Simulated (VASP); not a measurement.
OSZICAR of a VASP run on BeO (wurtzite):

### OSZICAR
```
       N       E                     dE             d eps       ncg     rms          rms(c)
DAV:   1     0.720016103178E+02    0.72002E+02   -0.94810E+03  2016   0.142E+03
DAV:   2    -0.270632445150E+02   -0.99065E+02   -0.92338E+02  2724   0.305E+02
DAV:   3    -0.306202767360E+02   -0.35570E+01   -0.35433E+01  2664   0.605E+01
DAV:   4    -0.306484572852E+02   -0.28181E-01   -0.28164E-01  2484   0.615E+00
DAV:   5    -0.306488469849E+02   -0.38970E-03   -0.38964E-03  2644   0.606E-01    0.910E+00
DAV:   6    -0.284665230237E+02    0.21823E+01   -0.74748E+00  2348   0.248E+01    0.291E+00
DAV:   7    -0.284514390408E+02    0.15084E-01   -0.14812E-01  2400   0.395E+00    0.186E+00
DAV:   8    -0.284590294220E+02   -0.75904E-02   -0.41266E-02  2196   0.297E+00    0.264E-01
DAV:   9    -0.284579726708E+02    0.10568E-02   -0.29099E-03  2632   0.549E-01    0.702E-02
DAV:  10    -0.284582807777E+02   -0.30811E-03   -0.77805E-04  2300   0.243E-01    0.495E-02
DAV:  11    -0.284582469003E+02    0.33877E-04   -0.13279E-04  2556   0.109E-01    0.654E-03
DAV:  12    -0.284582467862E+02    0.11414E-06   -0.44168E-06  2368   0.221E-02    0.224E-03
DAV:  13    -0.284582468905E+02   -0.10432E-06   -0.13901E-06  2448   0.113E-02    0.165E-03
DAV:  14    -0.284582468461E+02    0.44429E-07   -0.99283E-08  1616   0.332E-03
   1 F= -.28458247E+02 E0= -.28458247E+02  d E =-.105672E-19
```

Task: Which electronic solver shows in the log?

Result: It is blocked Davidson (ALGO = Normal, or the opening steps of other solvers). The INCAR had ALGO = Normal.

Task: Can the final energy be trusted as converged?

Result: Self-consistency was reached. It stopped with EDIFF = 1E-7, NELM = 100 (PBE GGA, plane waves, VASP's PBE PAW potentials (set 64)).

The compound is BeO in the wurtzite structure. This cell was strained or had an atom moved on purpose.
